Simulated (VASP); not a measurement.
# LuGaAs2 (R-3m) in VASP: single point with PBE

Aim: the single point of LuGaAs2 with PBE.

Everything below comes from runs of VASP 6.6.1. Logs are shortened: lines on timing, memory, paths and dates and some standing lists are left out, and cuts for length are marked.

**1. The cell of the first run**

It takes space group R-3m (No. 166, trigonal). Conventional cell: a = 3.901 Å, b = 3.901 Å, c = 19.268 Å, α = 90.00°, β = 90.00°, γ = 120.00°. Ga (site symmetry -3m) has 6 As at 2.69 Å within 3.6 Å. Within 3.7 Å of Lu (site symmetry -3m) lie 6 As at 2.84 Å. Within 4.2 Å of As (site symmetry 3m) lie 3 Ga at 2.69 Å and 3 Lu at 2.84 Å and 12 As at 3.72 to 4.13 Å.

**2. Single point, PBE**

File INCAR:

```
PREC = Accurate ; ENCUT = 520
EDIFF = 1E-6 ; ISMEAR = -1
SIGMA = 0.02 ; LREAL = F
LASPH = T ; NELM = 100
ALGO = Normal ; ISIF = 2
LWAVE = F ; LCHARG = F
GGA = PE ; NBANDS = 32
```

File KPOINTS:

```
regular mesh
0
Gamma
  6 6 6
```

File POSCAR:

```
LuGaAs2
1.0
    1.9502578532      1.1259818965      6.4227395599
   -1.9502578532      1.1259818965      6.4227395599
    0.0000000000     -2.2519637931      6.4227395599
Ga Lu As
1 1 2
Direct
    1.0000000000      0.0000000000      0.0000000000
    0.5000000000      0.5000000000      0.5000000000
    0.2565666123      0.2565666123      0.2565666123
    0.7434333877      0.7434333877      0.7434333877
```

Potentials or basis: VASP PAW PBE potentials, release 64 (Ga_d, Lu, As).

Launch:

```console
> cat potpaw_PBE.64/Ga_d/POTCAR potpaw_PBE.64/Lu/POTCAR potpaw_PBE.64/As/POTCAR > POTCAR
> mpirun -np 1 vasp_std > vasp.out
```

OUTCAR:

```text
PREC = Accurate
   ENCUT = 520
   EDIFF = 1E-6
   ISMEAR = -1
   LREAL = F
   LASPH = T
   NELM = 100
   ISIF = 2
   GGA = PE

 ion  position               nearest neighbor table
   1  0.000  0.000  0.000-   4 2.69   4 2.69   3 2.69   3 2.69   4 2.69   3 2.69
   2  0.500  0.500  0.500-   3 2.84   3 2.84   4 2.84   4 2.84   3 2.84   4 2.84
   3  0.257  0.257  0.257-   1 2.69   1 2.69   1 2.69   2 2.84   2 2.84   2 2.84
   4  0.743  0.743  0.743-   1 2.69   1 2.69   1 2.69   2 2.84   2 2.84   2 2.84

  LATTYP: Found a trigonal (rhomboedric) cell.
 ALAT       =     6.8060946496
 COS(alpha) =     0.8357830062

  Lattice vectors:

 A1 = (   1.9502578532,   1.1259818965,   6.4227395599)
 A2 = (  -1.9502578532,   1.1259818965,   6.4227395599)
 A3 = (   0.0000000000,  -2.2519637931,   6.4227395599)

Analysis of symmetry for initial positions (statically):
=====================================================================
 Subroutine PRICEL returns:
 Original cell was already a primitive cell.

 Routine SETGRP: Setting up the symmetry group for a
 trigonal (rhombohedral) supercell.

 Subroutine GETGRP returns: Found 12 space group operations
 (whereof 12 operations were pure point group operations)
 out of a pool of 12 trial point group operations.

The static configuration has the point symmetry D_3d.

Analysis of symmetry for dynamics (positions and initial velocities):
=====================================================================
 Subroutine PRICEL returns:
 Original cell was already a primitive cell.

 Routine SETGRP: Setting up the symmetry group for a
 trigonal (rhombohedral) supercell.

 Subroutine GETGRP returns: Found 12 space group operations
 (whereof 12 operations were pure point group operations)
 out of a pool of 12 trial point group operations.

The dynamic configuration has the point symmetry D_3d.

 Subroutine INISYM returns: Found 12 space group operations
 (whereof 12 operations are pure point group operations),
 and found     1 'primitive' translations

----------------------------------------------------------------------------------------

                                     Primitive cell

  volume of cell :      84.6243

  direct lattice vectors                    reciprocal lattice vectors
     1.950257853  1.125981896  6.422739560     0.256376355  0.148018958  0.051898934
    -1.950257853  1.125981896  6.422739560    -0.256376355  0.148018958  0.051898934
     0.000000000 -2.251963793  6.422739560     0.000000000 -0.296037915  0.051898934

  length of vectors
     6.806094650  6.806094650  6.806094650     0.300552735  0.300552735  0.300552735

  position of ions in fractional coordinates (direct lattice)
     0.000000000  0.000000000  0.000000000
     0.500000000  0.500000000  0.500000000
     0.256566612  0.256566612  0.256566612
     0.743433388  0.743433388  0.743433388

  ion indices of the primitive-cell ions
   primitive index   ion index
                 1           1
                 2           2
                 3           3
                 4           4

----------------------------------------------------------------------------------------

 KPOINTS: regular mesh

Automatic generation of k-mesh.
 Grid dimensions read from file:
 generate k-points for:    6    6    6

 Generating k-lattice:

  Cartesian coordinates                     Fractional coordinates (reciprocal lattice)
     0.042729393  0.024669826  0.008649822     0.166666667  0.000000000  0.000000000
    -0.042729393  0.024669826  0.008649822     0.000000000  0.166666667  0.000000000
     0.000000000 -0.049339653  0.008649822     0.000000000  0.000000000  0.166666667

  Length of vectors
     0.050092123  0.050092123  0.050092123

  Shift w.r.t. Gamma in fractional coordinates (k-lattice)
     0.000000000  0.000000000  0.000000000

 Subroutine IBZKPT returns following result:
 ===========================================

 Found     32 irreducible k-points:

 Following reciprocal coordinates:
            Coordinates               Weight
  0.000000  0.000000  0.000000      1.000000
  0.166667  0.000000 -0.000000      6.000000
  0.333333  0.000000  0.000000      6.000000
  0.500000 -0.000000 -0.000000      3.000000
  0.166667  0.166667 -0.000000      6.000000
  0.333333  0.166667  0.000000     12.000000
[... 16 lines left out ...]
  0.500000  0.500000  0.166667      6.000000
 -0.333333  0.500000  0.166667     12.000000
 [... further k-points ...]
   k-points           NKPTS =     32   k-points in BZ     NKDIM =     32   number of bands    NBANDS=     32
   number of dos      NEDOS =    301   number of ions     NIONS =      4
   total plane-waves  NPLWV = 157464
   dimension x,y,z NGX =    54 NGY =   54 NGZ =   54
   dimension x,y,z NGXF=   108 NGYF=  108 NGZF=  108
   ions per type =               1   1   2
   NGX,Y,Z   is equivalent  to a cutoff of  13.19, 13.19, 13.19 a.u.
   NGXF,Y,Z  is equivalent  to a cutoff of  26.38, 26.38, 26.38 a.u.
 SYSTEM =  unknown system
   PREC   = accura    normal or accurate (medium, high low for compatibility)
   ISTART =      0    job   : 0-new  1-cont  2-samecut
   ICHARG =      2    charge: 1-file 2-atom 10-const
   ISPIN  =      1    spin polarized calculation?
   LNONCOLLINEAR =      F non collinear calculations
   LSORBIT =      F    spin-orbit coupling
   LASPH  =      T    aspherical Exc in radial PAW
   ENCUT  =  520.0 eV  38.22 Ry    6.18 a.u.  12.65 12.65 12.65*2*pi/ulx,y,z
   NELM   =    100;   NELMIN=  2; NELMDL= -5     # of ELM steps
   EDIFF  = 0.1E-05   stopping-criterion for ELM
   LREAL  =      F    real-space projection
   EDIFFG = 0.1E-04   stopping-criterion for IOM
   NSW    =      0    number of steps for IOM
   IBRION =     -1    ionic relax: 0-MD 1-quasi-New 2-CG
   NFREE  =      0    steps in history (QN), initial steepest desc. (CG)
   ISIF   =      2    stress and relaxation
   ISYM   =      2    0-nonsym 1-usesym 2-fastsym
   POTIM  = 0.5000    time-step for ionic-motion
   TEBEG  =    0.0;   TEEND  =   0.0 temperature during run
   PSTRESS=    0.0 pullay stress
   NELECT =      48.0000    total number of electrons
   NUPDOWN=      -1.0000    fix difference up-down
   EMIN   =  10.00;   EMAX   =-10.00  energy-range for DOS
   EFERMI =   0.00;   METHOD = LEGACY
   ISMEAR =    -1;   SIGMA  =   0.02  broadening in eV -4-tet -1-fermi 0-gaus
   EFERMI_NEDOS =   21; number of points for ismear=-14 and -15
   IALGO  =     38    algorithm
   IMIX   =      4    mixing-type and parameters
     AMIX     =   0.40;   BMIX     =  1.00
     AMIX_MAG =   1.60;   BMIX_MAG =  1.00
  volume/ion in A,a.u.               =      21.16       142.77
  Fermi-wavevector in a.u.,A,eV,Ry     =   1.355159  2.560879 24.986498  1.836456
  Thomas-Fermi vector in A             =   2.482270
   LORBIT       =      0    0 simple, 1 ext, 2 COOP (PROOUT), +10 PAW based schemes
   GGA     = PE    functional components
   LHFCALC =     F    Hartree Fock is set to
   AEXX    =    0.0000 exact exchange contribution
   IVDW    =     0    specifies the selected vdW correction
   LEPSILON=     F    determine dielectric tensor
   LRPA    =     F    only Hartree local field effects (RPA)
 non-spin polarized calculation
  energy-cutoff  :      520.00
  volume of cell :       84.62
 maximum number of plane-waves:      2308
 NGX is ok and might be reduce to    54
   NGX = 25   NGY = 25   NGZ = 25

 number of electron      48.0000004 magnetization

 Free energy of the ion-electron system (eV)
  ---------------------------------------------------
  ext. energy  EPLUGINS =         0.00000000
  ---------------------------------------------------
  free energy    TOTEN  =       -18.84972799 eV

  energy without entropy =      -18.84737240  energy(sigma->0) =      -18.84855020

 E-fermi :   4.5789     XC(G=0): -10.7138

 val. band max:        4.5385244406   @ k =   0.5000   0.5000   0.1667
 cond. band min:       4.5855712679   @ k =   0.3333   0.3333   0.1667
 fundamental gap:      0.0470468272
 Fermi energy:         4.5788625822

 k-point     1 :       0.0000    0.0000    0.0000
  band No.  band energies     occupation
      1     -51.7150      2.00000
      2     -22.4645      2.00000
      3     -22.3329      2.00000
      4     -22.3329      2.00000
      5     -10.4431      2.00000
      6     -10.4431      2.00000
[... 24 lines left out ...]
     31       8.8263      0.00000
     32       9.2160      0.00000

 k-point     2 :       0.1667    0.0000   -0.0000
  band No.  band energies     occupation
      1     -51.7141      2.00000
      2     -22.4575      2.00000
      3     -22.3662      2.00000
      4     -22.3405      2.00000
      5     -10.4600      2.00000
      6     -10.4394      2.00000
[... 24 lines left out ...]
     31       9.0011      0.00000
     32      10.7576      0.00000

 k-point     3 :       0.3333    0.0000    0.0000
  band No.  band energies     occupation
      1     -51.7122      2.00000
      2     -22.4442      2.00000
      3     -22.4312      2.00000
      4     -22.3556      2.00000
      5     -10.4945      2.00000
      6     -10.4356      2.00000
[... 24 lines left out ...]
     31      10.4719      0.00000
     32      10.6751      0.00000

 k-point     4 :       0.5000   -0.0000   -0.0000
  band No.  band energies     occupation
      1     -51.7113      2.00000
      2     -22.4650      2.00000
      3     -22.4358      2.00000
      4     -22.3631      2.00000
      5     -10.5113      2.00000
      6     -10.4351      2.00000
[... 24 lines left out ...]
     31       9.4886      0.00000
     32      10.0802      0.00000

 k-point     5 :       0.1667    0.1667   -0.0000
  band No.  band energies     occupation
      1     -51.7141      2.00000
      2     -22.4575      2.00000
      3     -22.3662      2.00000
      4     -22.3405      2.00000
      5     -10.4601      2.00000
      6     -10.4394      2.00000
[... 584 lines left out ...]
     31       9.7693      0.00000
     32      11.0123      0.00000

 k-point    22 :      -0.1667    0.3333    0.1667
  band No.  band energies     occupation
      1     -51.7113      2.00000
      2     -22.4479      2.00000
      3     -22.4359      2.00000
      4     -22.3804      2.00000
      5     -10.4985      2.00000
      6     -10.4479      2.00000
[... 24 lines left out ...]
     31      10.3797      0.00000
     32      11.2076      0.00000

 k-point    23 :       0.5000    0.5000    0.1667
  band No.  band energies     occupation
      1     -51.7122      2.00000
      2     -22.4444      2.00000
      3     -22.4311      2.00000
      4     -22.3556      2.00000
      5     -10.4962      2.00000
      6     -10.4357      2.00000
[... 24 lines left out ...]
     31       9.9592      0.00000
     32      10.9859      0.00000

 k-point    24 :      -0.3333    0.5000    0.1667
  band No.  band energies     occupation
      1     -51.7113      2.00000
      2     -22.4479      2.00000
      3     -22.4360      2.00000
      4     -22.3804      2.00000
      5     -10.4991      2.00000
      6     -10.4481      2.00000
[... 24 lines left out ...]
     31       9.6526      0.00000
     32      11.5084      0.00000

 [... further k-points ...]
[... 5 lines left out ...]
  --------------------------------------------------------------------------------------
  -------------------------------------------------------------------------------------
  Total        1.0201866      1.0201866      1.8596294      0.0000000     -0.0000000      0.0000000
  in kB       19.3150218     19.3150218     35.2080504      0.0000000     -0.0000000      0.0000000
  external PRESSURE =      24.6126980 kB  Pullay stress =       0.0000000 kB

 VOLUME and BASIS-vectors are now :
 -----------------------------------------------------------------------------
  energy-cutoff  :      520.00
  volume of cell :       84.62
      direct lattice vectors                 reciprocal lattice vectors
     1.950257853  1.125981896  6.422739560     0.256376355  0.148018958  0.051898934
    -1.950257853  1.125981896  6.422739560    -0.256376355  0.148018958  0.051898934
     0.000000000 -2.251963793  6.422739560     0.000000000 -0.296037915  0.051898934

 POSITION                                       TOTAL-FORCE (eV/Angst)
 -----------------------------------------------------------------------------------
      0.00000      0.00000      0.00000        -0.000000     -0.000000     -0.000000
      0.00000     -0.00000      9.63411         0.000000     -0.000000      0.000000
      0.00000     -0.00000      4.94358        -0.000000      0.000000     -0.078493
      0.00000     -0.00000     14.32464        -0.000000     -0.000000      0.078493
 -----------------------------------------------------------------------------------
    total drift:                                0.000000     -0.000000      0.000000

  FREE ENERGIE OF THE ION-ELECTRON SYSTEM (eV)
  ---------------------------------------------------
  free  energy   TOTEN  =       -18.8497279937 eV

  energy  without entropy=      -18.8473723970  energy(sigma->0) =      -18.84855020
```

Run time: 7.7 min. Hardware: 1 thread of Intel Xeon 8259CL, shared host; peak memory 0.48 GiB.

Results:

| Item | Value |
| --- | --- |
| Free energy | -18.8497 eV |
| Pressure | 2.5 GPa |
| Largest force | 0.078 eV/Å |
| Band gap on the k mesh | zero (bands 24 and 25 overlap by 1.42 eV) |

Forces in eV/Å, atoms in the order of the input:
```
Ga   0.000  0.000  0.000
Lu   0.000  0.000  0.000
As   0.000  0.000 -0.078
As   0.000  0.000  0.078
```

Levels at points of the mesh, in eV from the Fermi level:
```
           k point  band 20  band 21  band 22  band 23  band 24  band 25  band 26  band 27  band 28  band 29
(0.00, 0.00, 0.00)    -1.29    -1.29     0.05     0.05     0.33     0.43     2.43     2.43     2.59     2.87
(0.50, 0.00, 0.00)    -4.89    -3.50    -2.55    -1.60    -0.33     0.92     1.32     3.15     3.27     4.68
(0.50, 0.50, 0.00)    -4.55    -2.06    -1.82    -1.32    -1.28    -1.08     0.51     3.25     4.66     4.70
(0.50, 0.50, 0.50)    -3.24    -1.32    -1.32     0.26     0.26     2.01     2.21     2.21     2.48     3.14
```

Caveat: spin-orbit coupling is left out, which moves the levels of the heavy elements.
